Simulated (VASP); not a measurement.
Input:

```xyz
4
Lattice="4.2543 0.0000 0.0000 -2.1272 3.6843 0.0000 0.0000 0.0000 6.8641" Properties=species:S:1:pos:R:3 pbc="T T T"
Mg     2.1272     1.2281     3.4204
Mg     0.0000     2.4562     6.8525
Se     2.1272     1.2281     6.0177
Se     0.0000     2.4562     2.5856
```

These are PBE GGA, VASP's PBE PAW potentials (set 64) (plane waves; VASP) values and carry that method's errors. Settings: PREC = Normal, EDIFF = 1E-5, 400 eV cut-off, 7×7×4 Γ-centred mesh, Gaussian smearing of 0.050 eV, potentials Mg Se.

Question: Predict the energy per atom (σ→0).

Answer: 
```yaml
energy per atom (σ→0): -3765 meV/atom
```

The structure comes from a computed database's MgSe entry (P6_3mc); how it stands against other phases isn't given here. It was relaxed first.
